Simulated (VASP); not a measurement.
Method: AM05 GGA, VASP's PBE PAW potentials (set 64) (plane waves; VASP).

VASP ran on this input.

File KPOINTS:
```
K-points
0
Gamma
  6 6 6
0 0 0
```

INCAR:
```
ALGO = Normal
EDIFF = 1E-6
EDIFFG = -0.01
ENCUT = 520
GGA = AM
IBRION = 2
ISIF = 3
ISMEAR = 0
LASPH = T
LCHARG = F
LMAXMIX = 4
LREAL = F
LWAVE = F
NELM = 100
NSW = 60
PREC = Accurate
SIGMA = 0.05
SYSTEM = SrTe
```

### POSCAR
```
SrTe
1
    0.0000000000     3.3300000000     3.3300000000
    3.3300000000     0.0000000000     3.3300000000
    3.3300000000     3.3300000000     0.0000000000
Sr Te
1 1
Direct
  0.0000000000   0.0000000000   0.0000000000
  0.5000000000   0.5000000000   0.5000000000
```

POTCAR, in this order: Sr_sv Te (PBE.64 set). Program: vasp_std.

Output of the run:

### OUTCAR
```
 ion  position               nearest neighbor table
   1  0.000  0.000  0.000-   2 3.33   2 3.33   2 3.33   2 3.33   2 3.33   2 3.33
   2  0.500  0.500  0.500-   1 3.33   1 3.33   1 3.33   1 3.33   1 3.33   1 3.33
  LATTYP: Found a face centered cubic cell.
 ALAT       =     6.6600000000
 Subroutine PRICEL returns:
 Original cell was already a primitive cell.
 Subroutine GETGRP returns: Found 48 space group operations
The static configuration has the point symmetry O_h .
The dynamic configuration has the point symmetry O_h .
 Subroutine INISYM returns: Found 48 space group operations
 Subroutine IBZKPT returns following result:
 Found     16 irreducible k-points:

 Following reciprocal coordinates:
            Coordinates               Weight
  0.000000  0.000000  0.000000      1.000000
  0.166667  0.000000  0.000000      8.000000
  0.333333  0.000000  0.000000      8.000000
  0.500000  0.000000  0.000000      4.000000
  0.166667  0.166667  0.000000      6.000000
  0.333333  0.166667  0.000000     24.000000
  0.500000  0.166667  0.000000     24.000000
 -0.333333  0.166667  0.000000     24.000000
 -0.166667  0.166667  0.000000     12.000000
  0.333333  0.333333  0.000000      6.000000
  0.500000  0.333333  0.000000     24.000000
 -0.333333  0.333333  0.000000     12.000000
  0.500000  0.500000  0.000000      3.000000
  0.500000  0.333333  0.166667     24.000000
 -0.333333  0.333333  0.166667     24.000000
 -0.333333  0.500000  0.166667     12.000000
   k-points           NKPTS =     16   k-points in BZ     NKDIM =     16   number of bands    NBANDS=     12
   number of dos      NEDOS =    301   number of ions     NIONS =      2
   total plane-waves  NPLWV =  46656
   dimension x,y,z NGX =    36 NGY =   36 NGZ =   36
   dimension x,y,z NGXF=    72 NGYF=   72 NGZF=   72
   ions per type =               1   1
   PREC   = accura    normal or accurate (medium, high low for compatibility)
   ISTART =      0    job   : 0-new  1-cont  2-samecut
   ICHARG =      2    charge: 1-file 2-atom 10-const
   ISPIN  =      1    spin polarized calculation?
   LNONCOLLINEAR =      F non collinear calculations
   LSORBIT =      F    spin-orbit coupling
   INIWAV =      1    electr: 0-lowe 1-rand  2-diag
   ENCUT  =  520.0 eV  38.22 Ry    6.18 a.u.   8.76  8.76  8.76*2*pi/ulx,y,z
   NELM   =    100;   NELMIN=  2; NELMDL= -5     # of ELM steps
   EDIFF  = 0.1E-05   stopping-criterion for ELM
   LREAL  =      F    real-space projection
   NLSPLINE    = F    spline interpolate recip. space projectors
   LMAXMIX     =    4 max onsite mixed and CHGCAR
   VOSKOWN=      0    Vosko Wilk Nusair interpolation
   EDIFFG = -.1E-01   stopping-criterion for IOM
   NSW    =     60    number of steps for IOM
   NBLOCK =      1;   KBLOCK =     60    inner block; outer block
   IBRION =      2    ionic relax: 0-MD 1-quasi-New 2-CG
   NFREE  =      1    steps in history (QN), initial steepest desc. (CG)
   ISIF   =      3    stress and relaxation
   ISYM   =      2    0-nonsym 1-usesym 2-fastsym
   TEIN   =    0.0    initial temperature
   TEBEG  =    0.0;   TEEND  =   0.0 temperature during run
   SMASS  =  -3.00    Nose mass-parameter (am)
   PSTRESS=    0.0 pullay stress
   NELECT =      16.0000    total number of electrons
   EFERMI =   0.00;   METHOD = LEGACY
   ISMEAR =     0;   SIGMA  =   0.05  broadening in eV -4-tet -1-fermi 0-gaus
   IALGO  =     38    algorithm
   LDIAG  =      T    sub-space diagonalisation (order eigenvalues)
   IMIX   =      4    mixing-type and parameters
     AMIX     =   0.40;   BMIX     =  1.00
     AMIX_MAG =   1.60;   BMIX_MAG =  1.00
     AMIN     =   0.10
   GGA     = AM    functional components
   VOSKOWN =     0    Vosko Wilk Nusair interpolation
   LHFCALC =     F    Hartree Fock is set to
...
```

File OSZICAR:
```
       N       E                     dE             d eps       ncg     rms          rms(c)
DAV:   1     0.747429666724E+02    0.74743E+02   -0.72375E+03   384   0.119E+03
DAV:   2    -0.360638830968E+01   -0.78349E+02   -0.73604E+02   460   0.205E+02
DAV:   3    -0.824653760250E+01   -0.46401E+01   -0.45953E+01   540   0.461E+01
DAV:   4    -0.841023876242E+01   -0.16370E+00   -0.16358E+00   584   0.831E+00
DAV:   5    -0.841326276405E+01   -0.30240E-02   -0.30238E-02   512   0.101E+00    0.161E+01
DAV:   6    -0.831555049842E+01    0.97712E-01   -0.18623E-01   468   0.262E+00    0.958E+00
DAV:   7    -0.832028121585E+01   -0.47307E-02   -0.21117E-01   520   0.321E+00    0.881E-01
DAV:   8    -0.832057583585E+01   -0.29462E-03   -0.24720E-02   464   0.820E-01    0.268E-01
DAV:   9    -0.832096144268E+01   -0.38561E-03   -0.89637E-04   496   0.239E-01    0.857E-02
DAV:  10    -0.832123504781E+01   -0.27361E-03   -0.22701E-04   444   0.103E-01    0.225E-02
DAV:  11    -0.832127774531E+01   -0.42698E-04   -0.54777E-05   480   0.489E-02    0.244E-02
DAV:  12    -0.832127964091E+01   -0.18956E-05   -0.42520E-06   492   0.124E-02    0.327E-03
DAV:  13    -0.832127973494E+01   -0.94021E-07   -0.17118E-07   312   0.316E-03
   1 F= -.83212797E+01 E0= -.83212797E+01  d E =-.832128E+01
       N       E                     dE             d eps       ncg     rms          rms(c)
DAV:   1    -0.832378308133E+01   -0.25034E-02   -0.56488E-02   452   0.180E+00    0.382E-01
DAV:   2    -0.832211770991E+01    0.16654E-02   -0.46970E-03   516   0.559E-01    0.183E-01
DAV:   3    -0.832146082256E+01    0.65689E-03   -0.12589E-03   656   0.235E-01    0.149E-01
DAV:   4    -0.832145077897E+01    0.10044E-04   -0.16845E-04   716   0.784E-02    0.823E-02
DAV:   5    -0.832147058727E+01   -0.19808E-04   -0.13354E-04   636   0.633E-02    0.107E-02
DAV:   6    -0.832147031915E+01    0.26812E-06   -0.22360E-06   420   0.114E-02
   2 F= -.83214703E+01 E0= -.83214703E+01  d E =-.190584E-03
```

**OUTCAR**
```
------------------------ aborting loop because EDIFF is reached ----------------------------------------
  FORCE on cell =-STRESS in cart. coord.  units (eV):
  Direction    XX          YY          ZZ          XY          YZ          ZX
  --------------------------------------------------------------------------------------
  Total        0.0111013      0.0111013      0.0111013      0.0000000     -0.0000000      0.0000000
  in kB        0.2421886      0.2421886      0.2421886      0.0000000     -0.0000000      0.0000000
  external PRESSURE =       0.2421886 kB  Pullay stress =       0.0000000 kB
  volume of cell :       73.44
      direct lattice vectors                 reciprocal lattice vectors
     0.000000000  3.323793823  3.323793823    -0.150430510  0.150430510  0.150430510
     3.323793823  0.000000000  3.323793823     0.150430510 -0.150430510  0.150430510
     3.323793823  3.323793823  0.000000000     0.150430510  0.150430510 -0.150430510
 POSITION                                       TOTAL-FORCE (eV/Angst)
 -----------------------------------------------------------------------------------
      6.64759      6.64759      6.64759        -0.000000      0.000000     -0.000000
      3.32379      3.32379      3.32379         0.000000      0.000000      0.000000
 -----------------------------------------------------------------------------------
    total drift:                                0.000000      0.000000      0.000000
  FREE ENERGIE OF THE ION-ELECTRON SYSTEM (eV)
  ---------------------------------------------------
  free  energy   TOTEN  =        -8.3214703192 eV

  energy  without entropy=       -8.3214703192  energy(sigma->0) =       -8.32147032

 reached required accuracy - stopping structural energy minimisation
```
(Selected blocks of OUTCAR.)

### CONTCAR
```
SrTe
   1.00000000000000
     0.0000000000000000    3.3237938231792197    3.3237938231792197
     3.3237938231792197    0.0000000000000000    3.3237938231792197
     3.3237938231792197    3.3237938231792197    0.0000000000000000
  Sr              Te
     1     1
Direct
     1.0000000000000000    1.0000000000000000    1.0000000000000000
     0.5000000000000000    0.5000000000000000    0.5000000000000000
```

The compound is SrTe in the rock salt structure. This run relaxes it. Symmetry was kept, so distortions that lower it aren't found.
